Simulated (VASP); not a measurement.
# Sn3P4 (C2/m) in VASP: relaxation of cell and atoms with PBE

Aim: the relaxation of cell and atoms of Sn3P4 with PBE.

Everything below comes from runs of VASP 6.6.1. Logs are shortened: lines on timing, memory, paths and dates and some standing lists are left out, and cuts for length are marked.

## (1) The structure

It takes space group C2/m (No. 12, monoclinic). The conventional cell has a = 6.856 Å, b = 3.958 Å, c = 12.421 Å, α = 90.00°, β = 90.26°, γ = 90.00°. Sn (site symmetry 2/m) has 6 P at 2.76 to 2.77 Å as nearest neighbours. Sn (site symmetry m) has 6 P at 2.66 to 2.80 Å as nearest neighbours. Around P (site symmetry m) lie 3 Sn at 2.66 Å. P (site symmetry m) is surrounded by 6 Sn at 2.76 to 2.80 Å.

The cell was built by a generator and needn't be a form met in nature.

## (2) Relaxation of cell and atoms, PBE

Input file INCAR:

```
ALGO = Fast
EDIFF = 1E-4
EDIFFG = -0.08
ENCUT = 520
GGA = PE
IBRION = 2
ISIF = 3
ISMEAR = 0
LASPH = True
LCHARG = False
LREAL = False
LWAVE = False
NELM = 60
NSW = 24
PREC = Normal
SIGMA = 0.15
```

Input file KPOINTS:

```
k-points
0
Gamma
  4 4 2
```

Input file POSCAR:

```
Sn3P4
1.0
    3.4279395400     -1.9792411400      0.0000000000
    3.4279395400      1.9792411400      0.0000000000
   -0.0559191200      0.0000000000     12.4206400800
Sn P
3 4
Direct
    0.0000000000      0.0000000000      0.5000000000
    0.9981734800      0.9981734800      0.2440840000
    0.0018265200      0.0018265200      0.7559160000
    0.6637470100      0.6637470100      0.1347900000
    0.6679685100      0.6679685100      0.6252840200
    0.3362529900      0.3362529900      0.8652100000
    0.3320314900      0.3320314900      0.3747159800
```

Potentials or basis: VASP PAW PBE potentials, release 64 (Sn_d, P).

Run with:

```sh
cat potpaw_PBE.64/Sn_d/POTCAR potpaw_PBE.64/P/POTCAR > POTCAR
mpirun -np 1 vasp_std > vasp.out
```

OUTCAR:

```text
EDIFF = 1E-4
   EDIFFG = -0.08
   ENCUT = 520
   GGA = PE
   IBRION = 2
   ISIF = 3
   ISMEAR = 0
   LASPH = True
   LREAL = False
   NELM = 60
   NSW = 24
   PREC = Normal

 ion  position               nearest neighbor table
   1  0.000  0.000  0.500-   5 2.76   7 2.76   5 2.77   5 2.77   7 2.77   7 2.77   2 3.18   3 3.18

   2  0.998  0.998  0.244-   4 2.66   4 2.66   4 2.66   7 2.80   7 2.80   7 2.80   1 3.18
   3  0.002  0.002  0.756-   6 2.66   6 2.66   6 2.66   5 2.80   5 2.80   5 2.80   1 3.18
   4  0.664  0.664  0.135-   2 2.66   2 2.66   2 2.66
   5  0.668  0.668  0.625-   1 2.76   1 2.77   1 2.77   3 2.80   3 2.80   3 2.80
   6  0.336  0.336  0.865-   3 2.66   3 2.66   3 2.66
   7  0.332  0.332  0.375-   1 2.76   1 2.77   1 2.77   2 2.80   2 2.80   2 2.80

  LATTYP: Found a base centered monoclinic cell.
 ALAT       =     6.8558790800
 B/A-ratio  =     0.5773850784
 C/A-ratio  =     1.8116955990
 COS(beta)  =    -0.0045020670

  Lattice vectors:

 A1 = (   3.4279395400,  -1.9792411400,   0.0000000000)
 A2 = (   3.4279395400,   1.9792411400,   0.0000000000)
 A3 = (  -0.0559191200,   0.0000000000,  12.4206400800)

Analysis of symmetry for initial positions (statically):
=====================================================================
 Subroutine PRICEL returns:
 Original cell was already a primitive cell.

 Routine SETGRP: Setting up the symmetry group for a
 base centered monoclinic supercell.

 Subroutine GETGRP returns: Found  4 space group operations
 (whereof  4 operations were pure point group operations)
 out of a pool of  4 trial point group operations.

The static configuration has the point symmetry C_2h.

Analysis of symmetry for dynamics (positions and initial velocities):
=====================================================================
 Subroutine PRICEL returns:
 Original cell was already a primitive cell.

 Routine SETGRP: Setting up the symmetry group for a
 base centered monoclinic supercell.

 Subroutine GETGRP returns: Found  4 space group operations
 (whereof  4 operations were pure point group operations)
 out of a pool of  4 trial point group operations.

The dynamic configuration has the point symmetry C_2h.

 Subroutine INISYM returns: Found  4 space group operations
 (whereof  4 operations are pure point group operations),
 and found     1 'primitive' translations

----------------------------------------------------------------------------------------

                                     Primitive cell

  volume of cell :     168.5411

  direct lattice vectors                    reciprocal lattice vectors
     3.427939540 -1.979241140  0.000000000     0.145860215 -0.252622073  0.000656679
     3.427939540  1.979241140  0.000000000     0.145860215  0.252622073  0.000656679
[... 83 lines left out ...]
   NELM   =     60;   NELMIN=  2; NELMDL= -5     # of ELM steps
   EDIFF  = 0.1E-03   stopping-criterion for ELM
   LREAL  =      F    real-space projection
   EDIFFG = -.8E-01   stopping-criterion for IOM
   NSW    =     24    number of steps for IOM
   IBRION =      2    ionic relax: 0-MD 1-quasi-New 2-CG
   NFREE  =      1    steps in history (QN), initial steepest desc. (CG)
   ISIF   =      3    stress and relaxation
   ISYM   =      2    0-nonsym 1-usesym 2-fastsym
   POTIM  = 0.5000    time-step for ionic-motion
   TEBEG  =    0.0;   TEEND  =   0.0 temperature during run
   PSTRESS=    0.0 pullay stress
   NELECT =      62.0000    total number of electrons
   NUPDOWN=      -1.0000    fix difference up-down
   EMIN   =  10.00;   EMAX   =-10.00  energy-range for DOS
   EFERMI =   0.00;   METHOD = LEGACY
   ISMEAR =     0;   SIGMA  =   0.15  broadening in eV -4-tet -1-fermi 0-gaus
   EFERMI_NEDOS =   21; number of points for ismear=-14 and -15
   IALGO  =     68    algorithm
   IMIX   =      4    mixing-type and parameters
     AMIX     =   0.40;   BMIX     =  1.00
     AMIX_MAG =   1.60;   BMIX_MAG =  1.00
  volume/ion in A,a.u.               =      24.08       162.48
  Fermi-wavevector in a.u.,A,eV,Ry     =   1.173015  2.216676 18.721119  1.375963
  Thomas-Fermi vector in A             =   2.309434
   LORBIT       =      0    0 simple, 1 ext, 2 COOP (PROOUT), +10 PAW based schemes
   GGA     = PE    functional components
   LHFCALC =     F    Hartree Fock is set to
   AEXX    =    0.0000 exact exchange contribution
   IVDW    =     0    specifies the selected vdW correction
   LEPSILON=     F    determine dielectric tensor
   LRPA    =     F    only Hartree local field effects (RPA)
 conjugate gradient relaxation of ions
 non-spin polarized calculation
 RMM-DIIS sequential band-by-band and
 Gauss-broadening in eV      SIGMA  =   0.15
  energy-cutoff  :      520.00
  volume of cell :      168.54
 maximum number of plane-waves:      4570
   NGX = 15   NGY = 15   NGZ = 47

--------------------------------------- Ionic step        1  -------------------------------------------

 number of electron      62.0000083 magnetization

 Free energy of the ion-electron system (eV)
  ---------------------------------------------------
  ext. energy  EPLUGINS =         0.00000000
  ---------------------------------------------------
  free energy    TOTEN  =       -30.43858581 eV

  energy without entropy =      -30.35762279  energy(sigma->0) =      -30.39810430

------------------------ aborting loop because EDIFF is reached ----------------------------------------

  FORCE on cell =-STRESS in cart. coord.  units (eV):
  Direction    XX          YY          ZZ          XY          YZ          ZX
  --------------------------------------------------------------------------------------
  -------------------------------------------------------------------------------------
  Total       -0.8669883     -0.8408718      6.4244362      0.0000000      0.0000000     -0.0337686
  in kB       -8.2417224     -7.9934550     61.0716662      0.0000000      0.0000000     -0.3210094
  external PRESSURE =      14.9454963 kB  Pullay stress =       0.0000000 kB
[... 233 lines left out ...]
--------------------------------------- Ionic step        7  -------------------------------------------

 number of electron      61.9999985 magnetization

 Free energy of the ion-electron system (eV)
  ---------------------------------------------------
  ext. energy  EPLUGINS =         0.00000000
  ---------------------------------------------------
  free energy    TOTEN  =       -31.03757809 eV

  energy without entropy =      -30.98517385  energy(sigma->0) =      -31.01137597

 E-fermi :   5.5414     XC(G=0):  -9.5123

 val. band max:        5.5364729362   @ k =   0.0000   0.0000   0.5000
 cond. band min:       5.5512376237   @ k =   0.0000   0.0000   0.0000
 fundamental gap:      0.0147646875
 Fermi energy:         5.5414164206

 k-point     1 :       0.0000    0.0000    0.0000
  band No.  band energies     occupation
      1     -15.7931      2.00000
      2     -15.7930      2.00000
      3     -15.7892      2.00000
      4     -15.7603      2.00000
      5     -15.7603      2.00000
      6     -15.6230      2.00000
[... 583 lines left out ...]
  FREE ENERGIE OF THE ION-ELECTRON SYSTEM (eV)
  ---------------------------------------------------
  free  energy   TOTEN  =       -31.0375780934 eV

  energy  without entropy=      -30.9851738456  energy(sigma->0) =      -31.01137597

 reached required accuracy - stopping structural energy minimisation
```

OSZICAR:

```text
N       E                     dE             d eps       ncg     rms          rms(c)
DAV:   1     0.610312778870E+03    0.61031E+03   -0.29294E+04  1067   0.212E+03
[... 66 lines left out ...]
DAV:   1    -0.310564074492E+02   -0.31375E-01   -0.47648E+00  1221   0.135E+01    0.123E+00
RMM:   2    -0.310469362627E+02    0.94712E-02   -0.21810E-01  1203   0.332E+00    0.637E-01
RMM:   3    -0.310449636824E+02    0.19726E-02   -0.68198E-02  1329   0.164E+00    0.498E-01
RMM:   4    -0.310378508651E+02    0.71128E-02   -0.16815E-02  1334   0.981E-01    0.208E-01
RMM:   5    -0.310374938258E+02    0.35704E-03   -0.46581E-03  1379   0.420E-01    0.914E-02
RMM:   6    -0.310375814465E+02   -0.87621E-04   -0.10087E-03  1183   0.188E-01    0.460E-02
RMM:   7    -0.310375780934E+02    0.33532E-05   -0.22709E-04   727   0.959E-02
   7 F= -.31037578E+02 E0= -.31011376E+02  d E =-.273141E-01
```

Wall time 2.7 min (1 thread of AMD EPYC 9R14 (Zen 4), shared host); peak memory 0.21 GiB.

What came out:

```yaml
Free_energy: -31.0376 eV
Relaxed_volume: 24.64 Å³/atom
Relaxed_cell: a = 3.821 Å, b = 3.821 Å, c = 13.633 Å, α = 90.24°, β = 90.24°, γ = 60.03°
Space_group_after_relaxing_to_0.05_Å: C2/m (No. 12)
Energy_gained_by_relaxing: 85.6 meV/atom
Ionic_steps: 7
Pressure_after_relaxing: -0.2 GPa
Largest_force_after_relaxing: 0.050 eV/Å
Band_gap_on_the_k_mesh: none (metal or under the smearing width)
```

Forces in eV/Å, atoms in the order of the input:
```
Sn   0.000  0.000  0.000
Sn  -0.002  0.000  0.006
Sn   0.002  0.000 -0.006
P    0.003  0.000 -0.050
P    0.001  0.000  0.024
P   -0.003  0.000  0.050
P   -0.001  0.000 -0.024
```

The path:
```csv
step,energy change (eV),largest force (eV/Å),pressure (GPa),volume (Å³)
1,0.0000,1.7825,1.49,168.54
2,-0.4153,0.7222,-0.70,173.94
3,-0.5305,0.2236,-1.94,179.73
4,-0.5541,0.5037,1.48,171.46
5,-0.5717,0.2982,-0.08,174.61
6,-0.5865,0.2171,0.04,173.85
7,-0.5990,0.0500,-0.18,172.47
```

Final structure:
```
Sn P
1.0
     3.30895   -1.91170   -0.00174
     3.30895    1.91170   -0.00174
    -0.06014    0.00000   13.63268
Sn P
3 4
Direct
  0.00000 0.00000 0.50000
  0.99820 0.99820 0.23070
  0.00180 0.00180 0.76930
  0.66362 0.66362 0.13409
  0.66772 0.66772 0.62093
  0.33638 0.33638 0.86591
  0.33228 0.33228 0.37907
```

Caveat: the k mesh is coarse (spacing up to 0.46 Å⁻¹), so the values aren't converged; this functional lacks dispersion, which binds the layers, so the pressure and a relaxed spacing across them are unreliable; the relaxation stopped at a loose force limit of 0.08 eV/Å, so its end isn't a converged minimum.
